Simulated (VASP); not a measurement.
# AlFe3: structure and properties in VASP, part 4 of 8

Wanted: the relaxed cell of AlFe3 and its properties. The start is a computed cell from the Materials Project.

VASP 6.6.1, plane waves and PAW; the level of theory is named at each step.

Still holding for the runs below: The magnetic order is the lowest of the few collinear ones that converged above; longer or canted patterns were not tried. The k-mesh is coarse for a metal.

So far, moment of the cell, from the last line of the log (μB): step 2 (magnetic order: ferromagnetic) 6.00; step 7 (relaxing cell and atoms (PBEsol)) 5.75; step 8 (second relaxation) 5.74.

**9. Single point with fields (PBEsol)**

Level of this step: PBEsol, spin-polarised from a ferromagnetic start; plane waves and PAW (Al, Fe) (VASP).

The relaxed cell gets a fresh self-consistent run, on a basis set for its own volume, to fix the density and to check the remaining stress.

Input file INCAR:

```
SYSTEM = AlFe3
PREC = Accurate
ENCUT = 400
EDIFF = 1E-06
NELM = 100
ISMEAR = 1
SIGMA = 0.2
LREAL = .FALSE.
ALGO = Normal
GGA = PS
NBANDS = 25
ISPIN = 2
MAGMOM = -0.06 2.38 1.89 1.89
LASPH = .TRUE.
LMAXMIX = 4
LORBIT = 11
LWAVE = .FALSE.
LCHARG = .TRUE.
ISIF = 2
LELF = .TRUE.
LVHAR = .TRUE.
```

Input file POSCAR:

```
AlFe3
1.0
    0.0000000000      2.8283287112      2.8283287112
    2.8283287112      0.0000000000      2.8283287112
    2.8283287112      2.8283287112      0.0000000000
Al Fe
1 3
Direct
    0.0000000000      0.0000000000      0.0000000000
    0.5000000000      0.5000000000      0.5000000000
    0.2500000000      0.2500000000      0.2500000000
    0.7500000000      0.7500000000      0.7500000000
```

Input file KPOINTS:

```
Automatic mesh
0
Gamma
7 7 7
0 0 0
```

The projector-augmented-wave data sets are Al and Fe (PBE family, release 64).

Started as:

```
mpirun -np 8 vasp_std
```

The log of the run:

```text
[banner, memory and clock lines left out]
running    8 mpi-ranks, on    1 nodes
 distrk:  each k-point on    8 cores,    1 groups
 distr:  one band on    1 cores,    8 groups

 POSCAR found type information on POSCAR AlFe
 POSCAR found :  2 types and       4 ions
 [... a notice as in an earlier step ...]

 [... a notice as in an earlier step ...]

 LDA part: xc-table for (Slater+PW92), standard interpolation
|                                                                             |
|           W    W    AA    RRRRR   N    N  II  N    N   GGGG   !!!           |
|           W    W   A  A   R    R  NN   N  II  NN   N  G    G  !!!           |
|           W    W  A    A  R    R  N N  N  II  N N  N  G       !!!           |
|           W WW W  AAAAAA  RRRRR   N  N N  II  N  N N  G  GGG   !            |
|           WW  WW  A    A  R   R   N   NN  II  N   NN  G    G                |
|           W    W  A    A  R    R  N    N  II  N    N   GGGG   !!!           |
|                                                                             |
|     The number of bands has been changed from the values supplied in        |
|     The orbitals not found in the WAVECAR file will be initialized with     |
|     random numbers, which is usually adequate. For correlated               |
|     calculations, however, you should redo the groundstate calculation.     |
|     I found NBANDS = 25. Now, NBANDS = 32.                                  |
|                                                                             |

 POSCAR, INCAR and KPOINTS ok, starting setup
 FFT: planning ... GRIDC
 FFT: planning ... GRID_SOFT
 FFT: planning ... GRID
 WAVECAR not read
 entering main loop
       N       E                     dE             d eps       ncg     rms          rms(c)
DAV:   1     0.147696393388E+03    0.14770E+03   -0.84090E+03  2600   0.796E+02
DAV:   2    -0.271254854297E+02   -0.17482E+03   -0.15728E+03  2680   0.206E+02
DAV:   3    -0.364493369073E+02   -0.93239E+01   -0.86250E+01  3024   0.601E+01
DAV:   4    -0.366100358717E+02   -0.16070E+00   -0.16040E+00  2944   0.797E+00
DAV:   5    -0.366152311863E+02   -0.51953E-02   -0.51949E-02  3168   0.121E+00    0.234E+01
DAV:   6    -0.343655808858E+02    0.22497E+01   -0.21506E+01  3120   0.790E+01    0.238E+01
DAV:   7    -0.372485892951E+02   -0.28830E+01   -0.14782E+01  3088   0.785E+01    0.332E+01
DAV:   8    -0.315505968171E+02    0.56980E+01   -0.17161E+01  3168   0.424E+01    0.660E+00
DAV:   9    -0.315970371340E+02   -0.46440E-01   -0.52001E-01  3296   0.676E+00    0.330E+00
DAV:  10    -0.316402865216E+02   -0.43249E-01   -0.50257E-02  3352   0.255E+00    0.211E+00
DAV:  11    -0.316337105946E+02    0.65759E-02   -0.26187E-02  4088   0.266E+00    0.106E+00
DAV:  12    -0.316374761227E+02   -0.37655E-02   -0.58100E-03  3576   0.819E-01    0.454E-01
DAV:  13    -0.316381318264E+02   -0.65570E-03   -0.10752E-03  4080   0.384E-01    0.193E-01
DAV:  14    -0.316381253065E+02    0.65198E-05   -0.12008E-04  3600   0.192E-01    0.120E-01
DAV:  15    -0.316380755435E+02    0.49763E-04   -0.83048E-05  4064   0.130E-01    0.657E-02
DAV:  16    -0.316380799777E+02   -0.44343E-05   -0.10725E-05  3760   0.497E-02    0.320E-02
DAV:  17    -0.316380871782E+02   -0.72005E-05   -0.22704E-06  2304   0.265E-02    0.133E-02
DAV:  18    -0.316380874528E+02   -0.27455E-06   -0.87251E-07  1592   0.195E-02
   1 F= -.31638087E+02 E0= -.31643526E+02  d E =0.163167E-01  mag=     5.7396
```

It took 16 s on 8 MPI ranks of AMD EPYC 7R43, shared host; peak memory 0.68 GiB; 2 min of CPU time.

OUTCAR, selected parts (step 9):

```text
   k-points           NKPTS =     20   k-points in BZ     NKDIM =     20   number of bands    NBANDS=     32

   NELECT =      27.0000    total number of electrons

 E-fermi :   7.1723

 spin component 1
 k-point     1 :       0.0000    0.0000    0.0000
  band No.  band energies     occupation
    ...
     12       6.3839      1.00000
     13       6.3839      1.00000
     14       6.3839      1.00000
     15       6.7767      1.00858
     16       6.7767      1.00858
     17      13.0327      0.00000
     18      13.0327      0.00000
     19      13.0327      0.00000
     20      13.4334      0.00000
     21      13.4334      0.00000
    ...

 k-point     2 :       0.1429    0.0000    0.0000
  band No.  band energies     occupation
    ...
     12       6.1244      1.00000
     13       6.2372      1.00000
     14       6.2372      1.00000
     15       6.8021      1.01255
     16       6.8021      1.01255
     17      10.7723     -0.00000
     18      12.4315      0.00000
     19      12.4315      0.00000
     20      13.6022      0.00000
     21      13.9105      0.00000
    ...

  Total       -0.0018376     -0.0018376     -0.0018376      0.0000000     -0.0000000     -0.0000000
  in kB       -0.0650625     -0.0650625     -0.0650625      0.0000000     -0.0000000     -0.0000000
  external PRESSURE =      -0.0650625 kB  Pullay stress =       0.0000000 kB

 POSITION                                       TOTAL-FORCE (eV/Angst)
 -----------------------------------------------------------------------------------
      0.00000      0.00000      0.00000        -0.000000      0.000000      0.000000
      2.82833      2.82833      2.82833        -0.000000      0.000000      0.000000
      1.41416      1.41416      1.41416         0.000000      0.000000      0.000000
      4.24249      4.24249      4.24249        -0.000000     -0.000000     -0.000000
 -----------------------------------------------------------------------------------
    total drift:                                0.000000      0.000000      0.000000

  FREE ENERGIE OF THE ION-ELECTRON SYSTEM (eV)
  ---------------------------------------------------
  free  energy   TOTEN  =       -31.6380874528 eV

  energy  without entropy=      -31.6544041161  energy(sigma->0) =      -31.64352634

 magnetization (x)
# of ion       s       p       d       tot
------------------------------------------
    1       -0.009  -0.045   0.000  -0.054
    2       -0.010  -0.043   2.348   2.295
    3       -0.010  -0.038   1.829   1.781
    4       -0.010  -0.038   1.829   1.781
--------------------------------------------------
tot         -0.039  -0.165   6.007   5.803

[... 4 parts as in an earlier step ...]

[... 17 further parts left out ...]
```

With spin, VASP writes an ELF for each channel.

Numbers from this step:

- SCF cycles: 18
- bands: 32
- Fermi energy: 7.172 eV
- pressure: -0.006506 GPa

Valence electrons inside each PAW sphere by angular momentum. Sphere charges, by row:

```
atom  s (e)  p (e)  d (e)  tot (e)
 Al1  0.416   0.45      0    0.866
 Fe2  0.497   0.57  6.252    7.319
 Fe3  0.464  0.563  6.376    7.402
 Fe4  0.464  0.563  6.376    7.402
```

Spin density in the ac plane of the conventional cell at fractional y = 0.000, with atoms of Al and Fe within 0.2 Å of it.

Values in e/Å³, 16 rows by 16 columns, each cell a mean:
```
0.0 0.0 0.0 0.0 0.0 0.1 0.7 2.1 2.7 1.3 0.3 0.0 0.0 0.0 0.0 0.0
0.0 0.0 0.0 0.0 0.0 0.0 0.1 0.7 1.0 0.3 0.0 0.0 0.0 0.0 0.0 0.0
0.0 0.0 0.0 0.0 0.0 0.0 0.0 0.1 0.1 0.0 0.0 0.0 0.0 0.0 0.0 0.0
0.0 0.0 0.0 0.0 0.0 0.0 0.0 0.0 0.0 0.0 0.0 0.0 0.0 0.0 0.0 0.0
0.0 0.0 0.0 0.0 0.0 0.0 0.0 0.0 0.0 0.0 0.0 0.0 0.0 0.0 0.0 0.0
0.4 0.1 0.0 0.0 0.0 0.0 0.0 0.0 0.0 0.0 0.0 0.0 0.0 0.0 0.0 0.3
1.7 0.7 0.1 0.0 0.0 0.0 0.0 0.0 0.0 0.0 0.0 0.0 0.0 0.0 0.3 1.3
3.3 1.7 0.4 0.0 0.0 0.0 0.0 0.0 0.0 0.0 0.0 0.0 0.0 0.1 1.0 2.7
2.7 1.3 0.3 0.0 0.0 0.0 0.0 0.0 0.0 0.0 0.0 0.0 0.0 0.1 0.7 2.1
1.0 0.3 0.0 0.0 0.0 0.0 0.0 0.0 0.0 0.0 0.0 0.0 0.0 0.0 0.1 0.7
0.1 0.0 0.0 0.0 0.0 0.0 0.0 0.0 0.0 0.0 0.0 0.0 0.0 0.0 0.0 0.1
0.0 0.0 0.0 0.0 0.0 0.0 0.0 0.0 0.0 0.0 0.0 0.0 0.0 0.0 0.0 0.0
0.0 0.0 0.0 0.0 0.0 0.0 0.0 0.0 0.0 0.0 0.0 0.0 0.0 0.0 0.0 0.0
0.0 0.0 0.0 0.0 0.0 0.0 0.0 0.3 0.4 0.1 0.0 0.0 0.0 0.0 0.0 0.0
0.0 0.0 0.0 0.0 0.0 0.0 0.3 1.3 1.7 0.7 0.1 0.0 0.0 0.0 0.0 0.0
0.0 0.0 0.0 0.0 0.0 0.1 1.0 2.7 3.3 1.7 0.4 0.0 0.0 0.0 0.0 0.0
```
Columns run along a (5.7 Å), rows up along c (5.7 Å), edges of the conventional cell, whose origin can differ from the input's. Atoms in or near the plane, at fractional coordinates: Al at (0.00, 0.00), Al at (0.50, 0.50), Fe at (0.50, 0.00), Fe at (0.00, 0.50).

ELF of up spins in the ac plane of the conventional cell at fractional y = 0.000, with atoms of Al and Fe within 0.2 Å of it. It is the smooth field of the valence electrons, not physical close to the nuclei.

Ten even steps from '0' (0.01) to '9' (0.47), each cell a mean:
```
0389642001458951
4798653223458985
9997655444567899
8876666666666788
5566678999876655
3446799879986544
0245897325996431
0035894002796420
0145895103896420
2345898547986532
4456789999976554
6666678888766666
9987665555666789
7998654434467998
2599643102458973
0279642000358940
```
Columns run along a (5.7 Å), rows up along c (5.7 Å), edges of the conventional cell, whose origin can differ from the input's. Atoms in or near the plane, at fractional coordinates: Al at (0.00, 0.00), Al at (0.50, 0.50), Fe at (0.50, 0.00), Fe at (0.00, 0.50).

Electrostatic potential energy in the ac plane of the conventional cell at fractional y = 0.000, with atoms of Al and Fe within 0.2 Å of it. With pseudopotentials it is smooth inside the atoms' cores, unlike the true potential.

Ten even steps from '_' (-77 eV) to '@' (1 eV), each cell a mean:
```
__--%%@@@@@@##****##%%@@@@@@++__
++##@@@@@@@@%%####%%@@@@@@@@%%++
%%@@@@@@@@@@@@@@%%@@@@@@@@@@@@@@
@@@@@@@@@@@@@@@@@@@@@@@@@@@@@@@@
@@@@@@@@@@@@@@@@@@@@@@@@@@@@@@@@
%%%%@@@@@@@@@@%%##%%@@@@@@@@@@%%
**##%%@@@@@@##--::++%%@@@@@@%%##
++**%%@@@@%%++____::##@@@@%%##**
**##%%@@@@@@++____--%%@@@@@@##**
##%%@@@@@@@@%%++++##@@@@@@@@%%##
%%@@@@@@@@@@@@@@%%@@@@@@@@@@@@@@
@@@@@@@@@@@@@@@@@@@@@@@@@@@@@@@@
@@@@@@@@@@@@@@@@@@@@@@@@@@@@@@@@
##%%@@@@@@@@@@%%%%%%@@@@@@@@@@%%
::++%%@@@@@@%%##**##%%@@@@@@##--
__::##@@@@%%##**++**%%@@@@%%++__
```
Columns run along a (5.7 Å; values clipped at the 3rd and 97th percentile), rows up along c (5.7 Å), edges of the conventional cell, whose origin can differ from the input's. Atoms in or near the plane, at fractional coordinates: Al at (0.00, 0.00), Al at (0.50, 0.50), Fe at (0.50, 0.00), Fe at (0.00, 0.50).

In this run the pressure is -0.01 GPa, small enough to go on.

(Continued in part 5 of 8.)

[Lines on the potential files, build, host, timing and source positions are cut from VASP's logs without a mark.]

[Logs are printed without paths, hosts, clocks, repeated set-up lines and the standing remarks that a program may print on its own settings, such as how far it seeks lower states.]

[Hosts, paths, dates, database ids (printed as entryN), source tags and the programs' standing remarks are cut or masked in the printed files.]

[A measured line is paired with the nearest computed mode of its activity, which favours agreement.]

[In band tables of VASP the shares of atoms and orbitals are scaled to a sum of 1 inside the atoms' spheres.]
